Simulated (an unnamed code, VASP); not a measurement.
# C (amorphous carbon) in two plane-wave programs, part 2 of 2

Aim: how closely do two programs agree when they are given the same cell, functional and k mesh? Of the first pair: The structure shown is the start of the unnamed-code relaxation below; VASP solves that cell, so the two are compared at the walk's first step.

VASP 6.6.1 and the unnamed code.

So far. Step 6 (VASP: single point, PBEsol, start cell, pair 2): The run ends at a pressure of -1.62 GPa, with forces up to 0.49 eV/Å.

### 7. Side by side

Forces on 10 of the 100 atoms, those with the largest forces and the largest differences (eV/Å; atoms numbered as in POSCAR):

```csv
atom,"unnamed code x, y, z","VASP x, y, z"
C5,"-0.038, -0.244, 0.207","-0.024, -0.233, 0.199"
C20,"-0.197, 0.018, 0.218","-0.187, 0.035, 0.196"
C23,"0.430, 0.173, -0.253","0.423, 0.152, -0.201"
C24,"0.412, 0.032, 0.034","0.381, 0.045, 0.065"
C59,"0.296, -0.017, 0.130","0.294, 0.003, 0.124"
C75,"0.130, -0.084, 0.120","0.071, -0.021, 0.175"
C76,"-0.299, 0.041, -0.046","-0.275, 0.030, -0.037"
C87,"-0.329, 0.218, -0.009","-0.300, 0.242, -0.023"
C91,"-0.005, -0.082, -0.216","-0.013, -0.046, -0.112"
C98,"-0.016, 0.080, 0.133","-0.029, 0.065, 0.034"
```

The forces differ by 23 meV/Å r.m.s., which is 23.1 % of the r.m.s. force of 0.101 eV/Å (both taken over all components).

### 8. The unnamed code: single point, PBEsol, pair 3

With cell and atoms fixed, the geometry can't cause a difference; cores, projectors, grids and the points listed under the comparison can. The cell compared in this pair holds 1147.57 Å³, against 1018.27 Å³ for the pair before.

The cell is taken from a series of runs on this material, whose earlier steps may have relaxed, scaled, displaced or heated it; both programs get it as it stands.

The input, input.yaml:

```yaml
crystal:
  lattice:
    - [10.4695, 0.0, 0.0]
    - [0.0, 10.4695, 0.0]
    - [0.0, 0.0, 10.4695]
  atoms:
    - { symbol: C, position: [0.17934, 0.17009, 0.12544] }
    - { symbol: C, position: [0.13178, 0.48474, 0.8677] }
    - { symbol: C, position: [0.63035, 0.62009, 0.10381] }
    - { symbol: C, position: [0.09742, 0.03234, 0.66088] }
    - { symbol: C, position: [0.50851, 0.68335, 0.08636] }
    - { symbol: C, position: [0.65342, 0.31829, 0.51992] }
    - { symbol: C, position: [0.71839, 0.61938, 0.99894] }
    - { symbol: C, position: [0.13724, 0.70874, 0.74939] }
    - { symbol: C, position: [0.18089, 0.94138, 0.11302] }
    - { symbol: C, position: [0.80267, 0.03386, 0.69708] }
    - { symbol: C, position: [0.74258, 0.81413, 0.87377] }
    - { symbol: C, position: [0.26718, 0.82372, 0.28909] }
    - { symbol: C, position: [0.11683, 0.94741, 0.76178] }
    - { symbol: C, position: [0.93668, 0.62184, 0.5519] }
    - { symbol: C, position: [0.17415, 0.25421, 0.57575] }
    - { symbol: C, position: [0.11083, 0.61708, 0.84724] }
    - { symbol: C, position: [0.80247, 0.51862, 0.80423] }
    - { symbol: C, position: [0.27667, 0.34284, 0.55601] }
    - { symbol: C, position: [0.96581, 0.37252, 0.54971] }
    - { symbol: C, position: [0.15755, 0.01728, 0.34324] }
    - { symbol: C, position: [0.155, 0.05472, 0.19452] }
    - { symbol: C, position: [0.4539, 0.39295, 0.72393] }
    - { symbol: C, position: [0.27225, 0.62636, 0.16321] }
    - { symbol: C, position: [0.42673, 0.16071, 0.89873] }
    - { symbol: C, position: [0.03134, 0.9766, 0.55525] }
    - { symbol: C, position: [0.03546, 0.73474, 0.38493] }
    - { symbol: C, position: [0.90541, 0.77093, 0.03953] }
    - { symbol: C, position: [0.89552, 0.78815, 0.17728] }
    - { symbol: C, position: [0.64772, 0.90937, 0.90059] }
    - { symbol: C, position: [0.8394, 0.88926, 0.6683] }
[... 64 atom lines left out ...]
    - { symbol: C, position: [0.90482, 0.41248, 0.77305] }
    - { symbol: C, position: [0.08681, 0.24285, 0.90921] }
    - { symbol: C, position: [0.83693, 0.21882, 0.01021] }
    - { symbol: C, position: [0.29358, 0.85324, 0.62913] }
    - { symbol: C, position: [0.35264, 0.39312, 0.93411] }
    - { symbol: C, position: [0.19746, 0.23005, 0.99261] }
kpoints:
  mp_grid: { grid: [1, 1, 1] }
hamiltonian:
  xc: pbesol
scf:
  occupations: { method: fermi_dirac, width: 0.05 }
output:
  forces: true
```

Command:

```sh
$ dft run input.yaml --threads 4 --pin off --max-ram 8192MiB --backend cpu --events-out ev --progress --plain --runs-dir out
```

Numbers of over 12 decimals in the logs are rounded to 6 here.

What it wrote:

```text
[...]
Crystal: 100 atoms, lattice volume = 1147.566 Å³
Basis set: ecut = 420 eV, 22575 PW (Γ), exchange–correlation on 144×144×144 points (8 copies of the dense FFT grid, shifted against one another)
Bands: 300, of which v1, the nominal top of the filled ones, is band 200 counted from 1 (199 counted from 0)
Symmetry: 1 space group operations
[...]
k-points: 1
[...]
atom   5  C     -1.47921728    -0.54238833     1.64893182
  atom   6  C      1.63434809     0.35728138     0.97387633
  atom   7  C     -0.34091707    -1.80589473    -2.10158284
  atom   8  C      0.61372449     0.04774979     1.13956702
[...]
atom  97  C     -1.48055427    -0.11937691     0.80377139
  atom  98  C      3.40733486     1.27371180     1.66500516
  atom  99  C     -1.26618491    -3.11588698     0.43199598
  atom 100  C      0.04270430    -2.25216873     3.59684000
  max |Σ_I F_I| component: 8.78e-5 eV/Å
[key lines of the parts left out:]
SCF converged after 11 iterations
Free energy (F): -24560.622445 eV
Fermi energy:    4.076531 eV
```

It took 3.8 s on 4 threads of AMD EPYC 9R45 (Zen 5), shared host; peak memory 1.3 GiB.

### 9. VASP: single point, PBEsol, pair 3

The same cell, functional, mesh and smearing now go to VASP, with its own data sets.

The input, INCAR:

```
SYSTEM = C
PREC = Accurate
ENCUT = 520
EDIFF = 1E-06
NELM = 120
ISMEAR = -1
SIGMA = 0.05
LREAL = Auto
ALGO = Normal
GGA = PS
NBANDS = 272
LORBIT = 11
LWAVE = .FALSE.
LCHARG = .FALSE.
ISIF = 2
LASPH = .TRUE.
GGA_COMPAT = .FALSE.
NCORE = 2
```

The input, POSCAR:

```
C
1.0
   10.4695000000      0.0000000000      0.0000000000
    0.0000000000     10.4695000000      0.0000000000
    0.0000000000      0.0000000000     10.4695000000
C
100
Direct
    0.1793400000      0.1700900000      0.1254400000
    0.1317800000      0.4847400000      0.8677000000
    0.6303500000      0.6200900000      0.1038100000
    0.0974200000      0.0323400000      0.6608800000
    0.5085100000      0.6833500000      0.0863600000
    0.6534200000      0.3182900000      0.5199200000
    0.7183900000      0.6193800000      0.9989400000
    0.1372400000      0.7087400000      0.7493900000
    0.1808900000      0.9413800000      0.1130200000
    0.8026700000      0.0338600000      0.6970800000
    0.7425800000      0.8141300000      0.8737700000
    0.2671800000      0.8237200000      0.2890900000
    0.1168300000      0.9474100000      0.7617800000
    0.9366800000      0.6218400000      0.5519000000
    0.1741500000      0.2542100000      0.5757500000
    0.1108300000      0.6170800000      0.8472400000
    0.8024700000      0.5186200000      0.8042300000
    0.2766700000      0.3428400000      0.5560100000
    0.9658100000      0.3725200000      0.5497100000
    0.1575500000      0.0172800000      0.3432400000
    0.1550000000      0.0547200000      0.1945200000
    0.4539000000      0.3929500000      0.7239300000
    0.2722500000      0.6263600000      0.1632100000
    0.4267300000      0.1607100000      0.8987300000
    0.0313400000      0.9766000000      0.5552500000
    0.0354600000      0.7347400000      0.3849300000
    0.9054100000      0.7709300000      0.0395300000
    0.8955200000      0.7881500000      0.1772800000
    0.6477200000      0.9093700000      0.9005900000
    0.8394000000      0.8892600000      0.6683000000
[... 64 atom lines left out ...]
    0.9048200000      0.4124800000      0.7730500000
    0.0868100000      0.2428500000      0.9092100000
    0.8369300000      0.2188200000      0.0102100000
    0.2935800000      0.8532400000      0.6291300000
    0.3526400000      0.3931200000      0.9341100000
    0.1974600000      0.2300500000      0.9926100000
```

The input, KPOINTS:

```
Automatic mesh
0
Gamma
1 1 1
0 0 0
```

PAW data sets: C (PBE family, release 64).

Command:

```sh
$ mpirun -np 8 vasp_gam
```

What it wrote:

```text
[... set-up lines as in an earlier step ...]
 entering main loop
       N       E                     dE             d eps       ncg     rms          rms(c)
DAV:   1     0.283287742534E+04    0.28329E+04   -0.22174E+05   552   0.142E+03
DAV:   2    -0.598265905549E+03   -0.34311E+04   -0.32471E+04   720   0.323E+02
DAV:   3    -0.887771175706E+03   -0.28951E+03   -0.28021E+03   632   0.943E+01
DAV:   4    -0.897677546510E+03   -0.99064E+01   -0.98289E+01   680   0.185E+01
[...]
DAV:  22    -0.856577140157E+03   -0.23938E-05   -0.18666E-06   472   0.299E-03    0.275E-03
DAV:  23    -0.856577141296E+03   -0.11388E-05   -0.67633E-07   360   0.195E-03    0.167E-03
DAV:  24    -0.856577141876E+03   -0.58026E-06   -0.32824E-07   336   0.130E-03
   1 F= -.85657714E+03 E0= -.85646766E+03  d E =-.218973E+00
```

OUTCAR, selected parts (step 9):

```text
  FREE ENERGIE OF THE ION-ELECTRON SYSTEM (eV)
  ---------------------------------------------------
  free  energy   TOTEN  =      -856.5771418760 eV

  energy  without entropy=     -856.3581693561  energy(sigma->0) =     -856.46765562
```

The gap is under twice the smearing width, so the edge states are partly filled and the run can't tell a small gap from a semimetal.

### 10. Side by side

Forces on 10 of the 100 atoms, those with the largest forces and the largest differences (eV/Å; atoms numbered as in POSCAR):

```csv
atom,"unnamed code x, y, z","VASP x, y, z"
C2,"-2.304, -4.972, -0.628","-2.316, -5.013, -0.649"
C3,"0.660, -3.498, 4.079","0.662, -3.502, 4.107"
C16,"-0.080, 3.522, -2.447","-0.100, 3.525, -2.492"
C29,"0.597, 4.592, -0.773","0.613, 4.603, -0.767"
C36,"1.798, 0.520, -4.167","1.806, 0.510, -4.174"
C37,"-3.751, -2.047, -1.582","-3.787, -2.048, -1.586"
C52,"-0.140, -3.998, 2.220","-0.148, -4.008, 2.208"
C55,"-3.050, -0.872, -0.077","-3.090, -0.853, -0.052"
C67,"-3.348, -1.230, -3.054","-3.335, -1.234, -3.057"
C74,"-3.564, 0.481, -1.415","-3.549, 0.439, -1.434"
```

The forces differ by 14 meV/Å r.m.s., which is 0.9 % of the r.m.s. force of 1.638 eV/Å (both taken over all components).

### 11. Summary of results

| Quantity | Value |
| --- | --- |
| r.m.s. force difference (single point, PBEsol, start cell, pair 1) | 24 meV/Å |
| r.m.s. force difference (single point, PBEsol, start cell, pair 2) | 23 meV/Å |
| r.m.s. force difference (single point, PBEsol, pair 3) | 0.88 % of the r.m.s. force |

What this shows: The r.m.s. force difference is 24 meV/Å (single point, PBEsol, start cell, pair 1), beyond the 12 meV/Å picked in this series as the mark of a large difference. What causes the difference of the single point, PBEsol, start cell, pair 1 pair stays open here. What causes the difference of the single point, PBEsol, start cell, pair 2 pair stays open here. 9 further pairs of this series are not shown here. Such differences can come from data sets, numerical settings and the points named under the comparisons, not from the functional's error against experiment.

[Lines on the potential files, build, host, timing and source positions are cut from VASP's logs without a mark.]

[Logs are printed without paths, hosts, clocks, repeated set-up lines and the standing remarks that a program may print on its own settings, such as how far it seeks lower states.]

[Hosts, paths, dates, database ids (printed as entryN), source tags and the programs' standing remarks are cut or masked in the printed files.]

[VASP runs that did not converge can be left out without a line of their own.]
